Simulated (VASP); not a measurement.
# A VASP study of BiPd (rev-vdW-DF2): structure first, properties next, part 4 of 6

How well does rev-vdW-DF2 reproduce what experiment finds for BiPd? The cell is relaxed first, and properties follow on it. The start is a computed cell from the Materials Project.

VASP 6.6.1; rev-vdW-DF2; plane waves and PAW (Bi_d, Pd).

Still holding for the runs below: The k-mesh is coarse for a metal.

So far. Step 2 (Full relaxation (rev-vdW-DF2)): It ends with a largest force of 0.008 eV/Å and a pressure of -0.02 GPa. Step 3 (Second relaxation): It ends with a largest force of 0.008 eV/Å and a pressure of 0.07 GPa.

## Step 4: Single point with fields (rev-vdW-DF2)

A single point on the relaxed cell gives a clean self-consistent state, with density, ELF and potential written out.

Input file INCAR:

```
SYSTEM = BiPd
PREC = Accurate
ENCUT = 400
EDIFF = 1E-06
NELM = 100
ISMEAR = 1
SIGMA = 0.2
LREAL = .FALSE.
ALGO = Normal
GGA = MK
AGGAC = 0
LUSE_VDW = .TRUE.
PARAM1 = 0.1234
PARAM2 = 0.711357
ZAB_VDW = -1.8867
LASPH = .TRUE.
NBANDS = 124
LORBIT = 11
LWAVE = .FALSE.
LCHARG = .TRUE.
NCORE = 2
ISIF = 2
LELF = .TRUE.
LVHAR = .TRUE.
```

Input file POSCAR:

```
BiPd
1.0
    5.6943111108      0.0000000000      0.0036469384
    0.0000000000     10.7328846351      0.0000000000
   -1.0959212094      0.0000000000      5.5917222785
Bi Pd
8 8
Direct
    0.1140046082      0.2880919369      0.1568742260
    0.8859953918      0.7880919369      0.8431257740
    0.6452238251      0.2937806157      0.5988864561
    0.3547761749      0.7937806157      0.4011135439
    0.1143581375      0.5080727137      0.6576688885
    0.8856418625      0.0080727137      0.3423311115
    0.6465042895      0.5027237630      0.0992131098
    0.3534957105      0.0027237630      0.9007868902
    0.1673573345      0.5610908741      0.1750307134
    0.8326426655      0.0610908741      0.8249692866
    0.5921772042      0.5663972950      0.5860278242
    0.4078227958      0.0663972950      0.4139721758
    0.8343935474      0.7349451923      0.3262438094
    0.1656064526      0.2349451923      0.6737561906
    0.4080401313      0.7299996092      0.9144166053
    0.5919598687      0.2299996092      0.0855833947
```

Input file KPOINTS:

```
Automatic mesh
0
Gamma
4 2 4
0 0 0
```

The projector-augmented-wave data sets are Bi_d and Pd (PBE family, release 64).

The run is started by

```bash
> mpirun -np 8 vasp_std
```

What it wrote:

```text
[banner, memory and clock lines left out]
running    8 mpi-ranks, on    1 nodes
 distrk:  each k-point on    8 cores,    1 groups
 distr:  one band on    2 cores,    4 groups

 POSCAR found type information on POSCAR BiPd
 POSCAR found :  2 types and      16 ions
 [... a notice as in an earlier step ...]

 [... a notice as in an earlier step ...]

 LDA part: xc-table for (Slater+PW92), standard interpolation
 POSCAR, INCAR and KPOINTS ok, starting setup
 FFT: planning ... GRIDC
 FFT: planning ... GRID_SOFT
 FFT: planning ... GRID
 WAVECAR not read
 entering main loop
       N       E                     dE             d eps       ncg     rms          rms(c)
DAV:   1     0.239974975741E+04    0.23997E+04   -0.80620E+04  4960   0.169E+03
DAV:   2     0.305560501997E+03   -0.20942E+04   -0.20332E+04  4960   0.511E+02
DAV:   3    -0.115588642369E+02   -0.31712E+03   -0.29832E+03  5224   0.202E+02
DAV:   4    -0.339211402517E+02   -0.22362E+02   -0.21540E+02  5688   0.535E+01
DAV:   5    -0.349528559486E+02   -0.10317E+01   -0.10283E+01  5816   0.111E+01    0.120E+01
DAV:   6    -0.341551406870E+02    0.79772E+00   -0.17549E+00  5548   0.537E+00    0.646E+00
DAV:   7    -0.339749803081E+02    0.18016E+00   -0.72759E-01  6352   0.371E+00    0.181E+00
DAV:   8    -0.339495548693E+02    0.25425E-01   -0.23584E-01  5520   0.201E+00    0.739E-01
DAV:   9    -0.339455243652E+02    0.40305E-02   -0.34756E-02  5536   0.103E+00    0.272E-01
DAV:  10    -0.339449595125E+02    0.56485E-03   -0.44956E-03  5368   0.433E-01    0.122E-01
DAV:  11    -0.339448438259E+02    0.11569E-03   -0.83620E-04  6096   0.145E-01    0.453E-02
DAV:  12    -0.339448817193E+02   -0.37893E-04   -0.21819E-04  6228   0.596E-02    0.141E-02
DAV:  13    -0.339448752971E+02    0.64223E-05   -0.30202E-05  5404   0.279E-02    0.639E-03
DAV:  14    -0.339448729875E+02    0.23095E-05   -0.66412E-06  5184   0.131E-02    0.212E-03
DAV:  15    -0.339448728806E+02    0.10689E-06   -0.54374E-07  2708   0.459E-03
   1 F= -.33944873E+02 E0= -.33939806E+02  d E =-.152002E-01
```

It took 1.7 min on 8 MPI ranks of AMD EPYC 7R43, shared host; peak memory 2.3 GiB.

OUTCAR, selected parts (step 4):

```text
  LATTYP: Found a simple monoclinic cell.
 ALAT       =     5.6943122786
 B/A-ratio  =     1.8848429995
 C/A-ratio  =     1.0006660658
 COS(beta)  =    -0.1917022831

 Found     20 irreducible k-points:

   ENCUT  =  400.0 eV  29.40 Ry    5.42 a.u.   9.29 17.50  9.29*2*pi/ulx,y,z

   NELECT =     200.0000    total number of electrons

 E-fermi :   9.4054

 k-point     1 :       0.0000    0.0000    0.0000
  band No.  band energies     occupation
    ...
     96       7.9068      2.00000
     97       7.9658      2.00000
     98       8.0933      2.00000
     99       8.1330      2.00000
    100       8.7345      2.00002
    101       9.6410     -0.07019
    102       9.8096     -0.01495
    103       9.8658     -0.00536
    104      10.1948     -0.00000
    105      10.2365     -0.00000
    ...

 k-point     2 :       0.2500    0.0000   -0.0000
  band No.  band energies     occupation
    ...
     97       8.2053      2.00000
     98       8.5108      2.00000
     99       8.5851      2.00000
    100       8.7883      2.00011
    101       9.2978      1.78093
    102       9.5736      0.00046
    103       9.6819     -0.06479
    104       9.9926     -0.00027
    105      10.5166     -0.00000
    106      10.6365     -0.00000
    ...

Total vdW correction in eV:     33.1681410

  Total        0.2250147      0.1852627      0.2135222      0.0000000      0.0000000     -0.0049539
  in kB        1.0547843      0.8684419      1.0009119      0.0000000      0.0000000     -0.0232219
  external PRESSURE =       0.9747127 kB  Pullay stress =       0.0000000 kB

 POSITION                                       TOTAL-FORCE (eV/Angst)
 -----------------------------------------------------------------------------------
      0.47726      3.09206      0.87761         0.000396      0.004411      0.003004
      4.12113      8.45850      4.71776        -0.000396      0.004411     -0.003004
      3.01777      3.15311      3.35116         0.003744      0.001707      0.004324
      1.58062      8.51956      2.24421        -0.003744      0.001707     -0.004324
     -0.06956      5.45309      3.67792        -0.000317     -0.003354      0.000037
      4.66795      0.08664      1.91745         0.000317     -0.003354     -0.000037
      3.57267      5.39568      0.55713        -0.001585     -0.004558      0.003940
      1.02572      0.02923      5.03824         0.001585     -0.004558     -0.003940
      0.76116      6.02212      0.97933        -0.004795     -0.001328     -0.003471
      3.83723      0.65568      4.61604         0.004795     -0.001328      0.003471
      2.72980      6.07908      3.27906         0.005854     -0.002474      0.004351
      1.86859      0.71263      2.31630        -0.005854     -0.002474     -0.004351
      4.39376      7.88808      1.82731        -0.000621      0.003796     -0.001800
      0.20463      2.52164      3.76806         0.000621      0.003796      0.001800
      1.32138      7.83500      5.11465        -0.005280      0.001801     -0.005434
      3.27701      2.46856      0.48072         0.005280      0.001801      0.005434
 -----------------------------------------------------------------------------------
    total drift:                               -0.000002     -0.003727      0.000005

  FREE ENERGIE OF THE ION-ELECTRON SYSTEM (eV)
  ---------------------------------------------------
  free  energy   TOTEN  =       -33.9448728806 eV

  energy  without entropy=      -33.9296727190  energy(sigma->0) =      -33.93980616

Total vdW correction in eV:     33.1681196

 total charge
# of ion       s       p       d       tot
------------------------------------------
    1        1.531   1.285   9.946  12.762
    2        1.531   1.285   9.946  12.762
    3        1.520   1.314   9.952  12.786
    4        1.520   1.314   9.952  12.786
    5        1.531   1.285   9.946  12.761
    6        1.531   1.285   9.946  12.761
    7        1.520   1.314   9.952  12.786
    8        1.520   1.314   9.952  12.786
    9        0.420   0.372   8.638   9.429
   10        0.420   0.372   8.638   9.429
   11        0.422   0.380   8.639   9.442
   12        0.422   0.380   8.639   9.442
   13        0.420   0.372   8.638   9.429
   14        0.420   0.372   8.638   9.429
   15        0.422   0.379   8.640   9.441
   16        0.422   0.379   8.640   9.441
--------------------------------------------------
tot         15.567  13.403 148.701 177.672

[... 5 parts as in an earlier step ...]

[... 7 further parts left out ...]
```

This step gave:

```
SCF cycles          : 15
free energy (TOTEN) : -33.94 eV
pressure            : 0.09747 GPa
```

Valence electrons inside each PAW sphere by angular momentum. Sphere charges, by row:

| atom | s (e) | p (e) | d (e) | tot (e) |
| --- | --- | --- | --- | --- |
| Bi1 | 1.531 | 1.285 | 9.946 | 12.76 |
| Bi2 | 1.531 | 1.285 | 9.946 | 12.76 |
| Bi3 | 1.52 | 1.314 | 9.952 | 12.79 |
| Bi4 | 1.52 | 1.314 | 9.952 | 12.79 |
| Bi5 | 1.531 | 1.285 | 9.946 | 12.76 |
| Bi6 | 1.531 | 1.285 | 9.946 | 12.76 |
| Bi7 | 1.52 | 1.314 | 9.952 | 12.79 |
| Bi8 | 1.52 | 1.314 | 9.952 | 12.79 |
| Pd9 | 0.42 | 0.372 | 8.638 | 9.429 |
| Pd10 | 0.42 | 0.372 | 8.638 | 9.429 |
| Pd11 | 0.422 | 0.38 | 8.639 | 9.442 |
| Pd12 | 0.422 | 0.38 | 8.639 | 9.442 |
| Pd13 | 0.42 | 0.372 | 8.638 | 9.429 |
| Pd14 | 0.42 | 0.372 | 8.638 | 9.429 |
| Pd15 | 0.422 | 0.379 | 8.64 | 9.441 |
| Pd16 | 0.422 | 0.379 | 8.64 | 9.441 |

Valence density in the ab plane at fractional z = 0.086, with atoms of Bi and Pd within 0.2 Å of it. It is the smooth field of the valence electrons, not physical close to the nuclei.

Ten steps, logarithmic in the rise over the least value, from '_' (0.1 e/Å³) to '@' (9.0 e/Å³), each cell a mean:
```
______..::------::..__..........
________..::::::..________....__
__________......____________..__
..________......________........
....____..::::::::........::::::
..........::------::....::::::::
........::--====--::....::::::::
......::::::----::::............
::--====--::::::::::::::........
==******++--::::--======--::..::
==**####++--::--++##%%##++--::::
--++**++==::::--**@@@@@@##==::::
::::----::....--**%%@@%%**--::..
..::::....__..::--++**++==::....
------::..____..::::--::::....::
++****++--......::::::::....::--
##%%%%##==::::--++++++==::::::==
##%%%%**==::--++##%%##**--::::==
==**++==--::--++##%%%%**==::::--
::::::::....::==**####++--......
..________....::--==--::::......
________....::::::::............
..____..::------::......::::::..
..____..::--==--::......::::::..
```
Columns run along a (5.7 Å), rows up along b (10.7 Å). Atoms in or near the plane, at fractional coordinates: Bi at (0.65, 0.50), Pd at (0.59, 0.23).

ELF in the ab plane at fractional z = 0.086, with atoms of Bi and Pd within 0.2 Å of it. It is the smooth field of the valence electrons, not physical close to the nuclei.

Values, 24 rows by 16 columns, each cell a mean:
```
0.17 0.12 0.15 0.27 0.37 0.45 0.47 0.43 0.34 0.22 0.15 0.19 0.26 0.29 0.29 0.25
0.12 0.09 0.10 0.18 0.28 0.35 0.36 0.34 0.26 0.16 0.10 0.13 0.18 0.21 0.21 0.18
0.14 0.09 0.08 0.11 0.17 0.22 0.24 0.22 0.17 0.11 0.09 0.10 0.14 0.17 0.18 0.17
0.22 0.15 0.11 0.14 0.18 0.21 0.22 0.20 0.17 0.14 0.13 0.15 0.19 0.24 0.27 0.27
0.29 0.21 0.16 0.18 0.23 0.25 0.24 0.23 0.21 0.19 0.18 0.21 0.25 0.29 0.32 0.33
0.29 0.22 0.18 0.20 0.23 0.25 0.27 0.26 0.24 0.21 0.20 0.22 0.25 0.28 0.31 0.32
0.24 0.19 0.18 0.20 0.22 0.24 0.26 0.26 0.25 0.21 0.20 0.20 0.22 0.24 0.27 0.27
0.19 0.18 0.19 0.20 0.21 0.22 0.23 0.23 0.22 0.21 0.21 0.20 0.20 0.20 0.21 0.21
0.22 0.26 0.25 0.25 0.24 0.21 0.21 0.21 0.23 0.26 0.28 0.27 0.23 0.21 0.19 0.19
0.27 0.21 0.13 0.16 0.25 0.23 0.23 0.27 0.34 0.43 0.47 0.45 0.37 0.29 0.23 0.21
0.28 0.15 0.06 0.10 0.24 0.26 0.27 0.36 0.49 0.42 0.33 0.40 0.51 0.40 0.29 0.24
0.27 0.24 0.19 0.22 0.27 0.26 0.30 0.44 0.48 0.25 0.41 0.25 0.46 0.49 0.32 0.25
0.22 0.24 0.25 0.25 0.23 0.23 0.29 0.43 0.52 0.34 0.27 0.32 0.52 0.48 0.32 0.23
0.27 0.29 0.29 0.26 0.22 0.18 0.22 0.33 0.47 0.53 0.52 0.54 0.50 0.37 0.25 0.22
0.40 0.45 0.43 0.37 0.29 0.18 0.16 0.23 0.32 0.37 0.40 0.39 0.33 0.24 0.21 0.31
0.54 0.49 0.50 0.51 0.40 0.27 0.20 0.21 0.24 0.26 0.26 0.24 0.23 0.23 0.31 0.45
0.43 0.27 0.29 0.46 0.49 0.32 0.25 0.26 0.26 0.22 0.23 0.25 0.23 0.27 0.37 0.54
0.46 0.31 0.33 0.48 0.46 0.31 0.26 0.25 0.09 0.02 0.03 0.19 0.27 0.26 0.35 0.51
0.50 0.51 0.50 0.47 0.36 0.27 0.25 0.22 0.05 0.00 0.01 0.13 0.25 0.23 0.30 0.40
0.32 0.35 0.34 0.29 0.24 0.21 0.22 0.26 0.18 0.09 0.12 0.23 0.23 0.21 0.23 0.27
0.17 0.17 0.16 0.15 0.16 0.20 0.23 0.24 0.25 0.25 0.25 0.22 0.21 0.21 0.20 0.19
0.17 0.13 0.12 0.15 0.22 0.28 0.30 0.29 0.25 0.21 0.20 0.21 0.23 0.24 0.23 0.21
0.20 0.14 0.15 0.23 0.32 0.37 0.40 0.36 0.31 0.24 0.20 0.23 0.27 0.28 0.28 0.25
0.20 0.15 0.17 0.28 0.38 0.46 0.49 0.44 0.35 0.25 0.19 0.23 0.29 0.31 0.30 0.27
```
Columns run along a (5.7 Å), rows up along b (10.7 Å). Atoms in or near the plane, at fractional coordinates: Bi at (0.65, 0.50), Pd at (0.59, 0.23).

Electrostatic potential energy in the ab plane at fractional z = 0.086, with atoms of Bi and Pd within 0.2 Å of it. With pseudopotentials it is smooth inside the atoms' cores, unlike the true potential.

Ten even steps from '0' (-72 eV) to '9' (3 eV), each cell a mean:
```
9999988899999999
9999999999999999
9999999999999999
9999999999999999
9999999999999999
9999998899999999
9999998789999999
9999999999999999
9878999999999999
8534699987678999
7323599851014899
8645799720001799
9989999840003799
9999999975347999
8889999999899999
4225899999999998
1002799865589996
1002799621148996
6446899510037998
9889999742369999
9999999988899999
9999999999999999
9999988899999999
9999987899999999
```
Columns run along a (5.7 Å; values clipped at the 3rd and 97th percentile), rows up along b (10.7 Å). Atoms in or near the plane, at fractional coordinates: Bi at (0.65, 0.50), Pd at (0.59, 0.23).

In this run the pressure is 0.10 GPa, small enough to go on.

(Continued in part 5 of 6.)

[Lines on the potential files, build, host, timing and source positions are cut from VASP's logs without a mark.]

[Logs are printed without paths, hosts, clocks, repeated set-up lines and the standing remarks that a program may print on its own settings, such as how far it seeks lower states.]

[Hosts, paths, dates, database ids (printed as entryN), source tags and the programs' standing remarks are cut or masked in the printed files.]

[A measured line is paired with the nearest computed mode of its activity, which favours agreement.]

[In band tables of VASP the shares of atoms and orbitals are scaled to a sum of 1 inside the atoms' spheres.]
